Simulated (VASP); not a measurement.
# SrGeSe3 (Pm-3m) in VASP: a series of runs, part 2 of 2

VASP 6.6.1. Earlier steps stand in the parts before.

**4. Single point, LDA (25.76 Å³/atom)**

This run uses another cell than the first one, of 25.76 Å³/atom.

File INCAR:

```
PREC = Accurate
ENCUT = 500
EDIFF = 1E-6
ISMEAR = -1
SIGMA = 0.15
LREAL = F
LASPH = T
NELM = 120
ALGO = Normal
ISIF = 2
LWAVE = F
LCHARG = F
NBANDS = 29
GGA_COMPAT = F
```

File KPOINTS:

```
Automatic mesh
0
Gamma
  8 8 8
```

File POSCAR:

```
SrGeSe3
1.0
    5.0503000000      0.0000000000      0.0000000000
    0.0000000000      5.0503000000      0.0000000000
    0.0000000000      0.0000000000      5.0503000000
Sr Ge Se
1 1 3
Direct
    0.0000000000      0.0000000000      0.0000000000
    0.5000000000      0.5000000000      0.5000000000
    0.5000000000      0.5000000000      0.0000000000
    0.5000000000      0.0000000000      0.5000000000
    0.0000000000      0.5000000000      0.5000000000
```

Potentials or basis: VASP PAW LDA potentials, release 64 (Sr_sv, Ge_d, Se).

On the command line:

```console
cat potpaw_LDA.64/Sr_sv/POTCAR potpaw_LDA.64/Ge_d/POTCAR potpaw_LDA.64/Se/POTCAR > POTCAR
mpirun -np 1 vasp_std > vasp.out
```

OUTCAR:

```text
PREC = Accurate
   ENCUT = 500
   EDIFF = 1E-6
   ISMEAR = -1
   LREAL = F
   LASPH = T
   NELM = 120
   ISIF = 2

 ion  position               nearest neighbor table
   1  0.000  0.000  0.000-   3 3.57   4 3.57   5 3.57   4 3.57   5 3.57   3 3.57   5 3.57   5 3.57
                             3 3.57   4 3.57   4 3.57   3 3.57
   2  0.500  0.500  0.500-   3 2.53   4 2.53   5 2.53   3 2.53   4 2.53   5 2.53
   3  0.500  0.500  0.000-   2 2.53   2 2.53   1 3.57   1 3.57   1 3.57   1 3.57
   4  0.500  0.000  0.500-   2 2.53   2 2.53   1 3.57   1 3.57   1 3.57   1 3.57
   5  0.000  0.500  0.500-   2 2.53   2 2.53   1 3.57   1 3.57   1 3.57   1 3.57

  LATTYP: Found a simple cubic cell.
 ALAT       =     5.0503000000

  Lattice vectors:

 A1 = (   5.0503000000,   0.0000000000,   0.0000000000)
 A2 = (   0.0000000000,   5.0503000000,   0.0000000000)
 A3 = (   0.0000000000,   0.0000000000,   5.0503000000)

Analysis of symmetry for initial positions (statically):
=====================================================================
 Subroutine PRICEL returns:
 Original cell was already a primitive cell.

 Routine SETGRP: Setting up the symmetry group for a
 simple cubic supercell.

 Subroutine GETGRP returns: Found 48 space group operations
 (whereof 48 operations were pure point group operations)
 out of a pool of 48 trial point group operations.

The static configuration has the point symmetry O_h .

Analysis of symmetry for dynamics (positions and initial velocities):
=====================================================================
 Subroutine PRICEL returns:
 Original cell was already a primitive cell.

 Routine SETGRP: Setting up the symmetry group for a
 simple cubic supercell.

 Subroutine GETGRP returns: Found 48 space group operations
 (whereof 48 operations were pure point group operations)
 out of a pool of 48 trial point group operations.

The dynamic configuration has the point symmetry O_h .

 Subroutine INISYM returns: Found 48 space group operations
 (whereof 48 operations are pure point group operations),
 and found     1 'primitive' translations

----------------------------------------------------------------------------------------

                                     Primitive cell

  volume of cell :     128.8106

  direct lattice vectors                    reciprocal lattice vectors
     5.050300000  0.000000000  0.000000000     0.198008039  0.000000000  0.000000000
     0.000000000  5.050300000  0.000000000     0.000000000  0.198008039  0.000000000
     0.000000000  0.000000000  5.050300000     0.000000000  0.000000000  0.198008039

  length of vectors
     5.050300000  5.050300000  5.050300000     0.198008039  0.198008039  0.198008039

  position of ions in fractional coordinates (direct lattice)
     0.000000000  0.000000000  0.000000000
     0.500000000  0.500000000  0.500000000
     0.500000000  0.500000000  0.000000000
     0.500000000  0.000000000  0.500000000
     0.000000000  0.500000000  0.500000000

  ion indices of the primitive-cell ions
   primitive index   ion index
                 1           1
                 2           2
                 3           3
[... 25 lines left out ...]
 ===========================================

 Found     35 irreducible k-points:

 Following reciprocal coordinates:
            Coordinates               Weight
  0.000000  0.000000  0.000000      1.000000
  0.125000  0.000000  0.000000      6.000000
  0.250000  0.000000  0.000000      6.000000
  0.375000  0.000000  0.000000      6.000000
  0.500000  0.000000  0.000000      3.000000
  0.125000  0.125000  0.000000     12.000000
[... 16 lines left out ...]
  0.375000  0.375000  0.125000     24.000000
  0.500000  0.375000  0.125000     24.000000
 [... further k-points ...]
   k-points           NKPTS =     35   k-points in BZ     NKDIM =     35   number of bands    NBANDS=     29
   number of dos      NEDOS =    301   number of ions     NIONS =      5
   total plane-waves  NPLWV =  64000
   dimension x,y,z NGX =    40 NGY =   40 NGZ =   40
   dimension x,y,z NGXF=    80 NGYF=   80 NGZF=   80
   ions per type =               1   1   3
   NGX,Y,Z   is equivalent  to a cutoff of  13.17, 13.17, 13.17 a.u.
   NGXF,Y,Z  is equivalent  to a cutoff of  26.33, 26.33, 26.33 a.u.
 SYSTEM =  unknown system
   PREC   = accura    normal or accurate (medium, high low for compatibility)
   ISTART =      0    job   : 0-new  1-cont  2-samecut
   ICHARG =      2    charge: 1-file 2-atom 10-const
   ISPIN  =      1    spin polarized calculation?
   LNONCOLLINEAR =      F non collinear calculations
   LSORBIT =      F    spin-orbit coupling
   LASPH  =      T    aspherical Exc in radial PAW
   ENCUT  =  500.0 eV  36.75 Ry    6.06 a.u.   9.21  9.21  9.21*2*pi/ulx,y,z
   NELM   =    120;   NELMIN=  2; NELMDL= -5     # of ELM steps
   EDIFF  = 0.1E-05   stopping-criterion for ELM
   LREAL  =      F    real-space projection
   EDIFFG = 0.1E-04   stopping-criterion for IOM
   NSW    =      0    number of steps for IOM
   IBRION =     -1    ionic relax: 0-MD 1-quasi-New 2-CG
   NFREE  =      0    steps in history (QN), initial steepest desc. (CG)
   ISIF   =      2    stress and relaxation
   ISYM   =      2    0-nonsym 1-usesym 2-fastsym
   POTIM  = 0.5000    time-step for ionic-motion
   TEBEG  =    0.0;   TEEND  =   0.0 temperature during run
   PSTRESS=    0.0 pullay stress
   NELECT =      42.0000    total number of electrons
   NUPDOWN=      -1.0000    fix difference up-down
   EMIN   =  10.00;   EMAX   =-10.00  energy-range for DOS
   EFERMI =   0.00;   METHOD = LEGACY
   ISMEAR =    -1;   SIGMA  =   0.15  broadening in eV -4-tet -1-fermi 0-gaus
   EFERMI_NEDOS =   21; number of points for ismear=-14 and -15
   IALGO  =     38    algorithm
   IMIX   =      4    mixing-type and parameters
     AMIX     =   0.40;   BMIX     =  1.00
     AMIX_MAG =   1.60;   BMIX_MAG =  1.00
  volume/ion in A,a.u.               =      25.76       173.85
  Fermi-wavevector in a.u.,A,eV,Ry     =   1.126784  2.129313 17.274537  1.269643
  Thomas-Fermi vector in A             =   2.263468
   LORBIT       =      0    0 simple, 1 ext, 2 COOP (PROOUT), +10 PAW based schemes
   GGA     = CA    functional components
   LHFCALC =     F    Hartree Fock is set to
   AEXX    =    0.0000 exact exchange contribution
   IVDW    =     0    specifies the selected vdW correction
   LEPSILON=     F    determine dielectric tensor
   LRPA    =     F    only Hartree local field effects (RPA)
 non-spin polarized calculation
  energy-cutoff  :      500.00
  volume of cell :      128.81
 maximum number of plane-waves:      3328
 NGX is ok and might be reduce to    40
   NGX = 19   NGY = 19   NGZ = 19

 number of electron      41.9999990 magnetization

 Free energy of the ion-electron system (eV)
  ---------------------------------------------------
  ext. energy  EPLUGINS =         0.00000000
  ---------------------------------------------------
  free energy    TOTEN  =       -23.12978222 eV

  energy without entropy =      -22.92092676  energy(sigma->0) =      -23.02535449

 E-fermi :   3.2675     XC(G=0):  -9.7042

 val. band max:        3.1673202599   @ k =   0.3750   0.1250   0.1250
 cond. band min:       3.2784512406   @ k =   0.5000   0.3750   0.3750
 fundamental gap:      0.1111309807
 Fermi energy:         3.2675457460

 k-point     1 :       0.0000    0.0000    0.0000
  band No.  band energies     occupation
      1     -31.9965      2.00000
      2     -21.6470      2.00000
      3     -21.6470      2.00000
      4     -21.6033      2.00000
      5     -21.6033      2.00000
      6     -21.6033      2.00000
[... 757 lines left out ...]
     28       8.4991      0.00000
     29       8.6689      0.00000

 [... further k-points ...]

------------------------ aborting loop because EDIFF is reached ----------------------------------------

  FORCE on cell =-STRESS in cart. coord.  units (eV):
  Direction    XX          YY          ZZ          XY          YZ          ZX
  --------------------------------------------------------------------------------------
  -------------------------------------------------------------------------------------
  Total       -1.8777314     -1.8777314     -1.8777314      0.0000000      0.0000000      0.0000000
  in kB      -23.3556806    -23.3556806    -23.3556806      0.0000000      0.0000000      0.0000000
  external PRESSURE =     -23.3556806 kB  Pullay stress =       0.0000000 kB

 VOLUME and BASIS-vectors are now :
 -----------------------------------------------------------------------------
  energy-cutoff  :      500.00
  volume of cell :      128.81
      direct lattice vectors                 reciprocal lattice vectors
     5.050300000  0.000000000  0.000000000     0.198008039  0.000000000  0.000000000
     0.000000000  5.050300000  0.000000000     0.000000000  0.198008039  0.000000000
     0.000000000  0.000000000  5.050300000     0.000000000  0.000000000  0.198008039

 POSITION                                       TOTAL-FORCE (eV/Angst)
 -----------------------------------------------------------------------------------
      0.00000      0.00000      0.00000         0.000000      0.000000      0.000000
      2.52515      2.52515      2.52515         0.000000      0.000000      0.000000
      2.52515      2.52515      0.00000         0.000000      0.000000      0.000000
      2.52515      0.00000      2.52515         0.000000      0.000000      0.000000
      0.00000      2.52515      2.52515         0.000000      0.000000      0.000000
 -----------------------------------------------------------------------------------
    total drift:                               -0.000000      0.000000     -0.000000

  FREE ENERGIE OF THE ION-ELECTRON SYSTEM (eV)
  ---------------------------------------------------
  free  energy   TOTEN  =       -23.1297822209 eV

  energy  without entropy=      -22.9209267551  energy(sigma->0) =      -23.02535449
```

OSZICAR:

```text
N       E                     dE             d eps       ncg     rms          rms(c)
DAV:   1     0.323001328135E+03    0.32300E+03   -0.18976E+04  2623   0.202E+03
DAV:   2     0.213199637149E+02   -0.30168E+03   -0.28928E+03  2292   0.588E+02
DAV:   3    -0.212564446789E+02   -0.42576E+02   -0.42023E+02  2537   0.125E+02
DAV:   4    -0.234028378055E+02   -0.21464E+01   -0.21374E+01  2683   0.318E+01
DAV:   5    -0.235034568159E+02   -0.10062E+00   -0.10057E+00  3196   0.550E+00    0.107E+01
DAV:   6    -0.231651599670E+02    0.33830E+00   -0.85978E-01  2733   0.668E+00    0.666E+00
DAV:   7    -0.231328842810E+02    0.32276E-01   -0.19837E-01  2747   0.218E+00    0.190E+00
DAV:   8    -0.231295984926E+02    0.32858E-02   -0.29947E-02  3396   0.108E+00    0.280E-01
DAV:   9    -0.231297257636E+02   -0.12727E-03   -0.18407E-03  2787   0.372E-01    0.140E-01
DAV:  10    -0.231297892190E+02   -0.63455E-04   -0.17222E-04  3109   0.844E-02    0.252E-02
DAV:  11    -0.231297821537E+02    0.70652E-05   -0.37214E-05  2882   0.693E-02    0.854E-03
DAV:  12    -0.231297822209E+02   -0.67150E-07   -0.26372E-06  2203   0.894E-03
   1 F= -.23129782E+02 E0= -.23025354E+02  d E =-.208855E+00
```

stdout:

```text
POSCAR found type information on POSCAR SrGeSe
 POSCAR found :  3 types and       5 ions
 scaLAPACK will be used
 LDA part: xc-table for (Slater(with rela. corr.)+CA(PZ))
 , standard interpolation
 POSCAR, INCAR and KPOINTS ok, starting setup
 FFT: planning ... GRIDC
 FFT: planning ... GRID_SOFT
 FFT: planning ... GRID
 WAVECAR not read
 entering main loop
```

Run time: 2 min. Hardware: 1 thread of Intel Xeon 8481C, shared host; peak memory 0.29 GiB.

What came out:

```yaml
Free_energy: -23.1298 eV
Pressure: -2.3 GPa
Band_gap_on_the_k_mesh: zero (bands 21 and 22 overlap by 1.32 eV)
```

Levels at points of the mesh, in eV from the Fermi level:
```csv
k point,band 19,band 20,band 21,band 22,band 23,band 24
"(0.00, 0.00, 0.00)",-0.91,-0.59,-0.59,-0.59,2.33,2.76
"(0.50, 0.00, 0.00)",-1.75,-0.93,-0.93,0.76,2.19,3.91
"(0.50, 0.50, 0.00)",-1.94,-0.85,0.38,1.89,2.37,2.37
"(0.50, 0.50, 0.50)",0.53,0.53,0.53,1.83,1.83,1.83
```

**5. Overview**

```tsv
cell	k mesh	smearing	gap on the mesh (eV)	pressure (GPa)
a = 4.931 Å, 5 atoms	4 × 4 × 4	gaussian 0.05 eV	none	1.6
a = 4.969 Å, 5 atoms	8 × 8 × 8	fermi-dirac 0.15 eV	none	0.3
a = 5.050 Å, 5 atoms	8 × 8 × 8	fermi-dirac 0.15 eV	none	-2.3
```

Alike in all rows: task single point; level LDA; potentials or basis VASP PAW LDA potentials, release 64 (Sr_sv, Ge_d, Se); no spin polarisation; cutoff (eV) 500.

Absolute energies hang on the potentials; compare differences alone.

The gap in the log of VASP goes by the Fermi energy; the results here count the filled bands.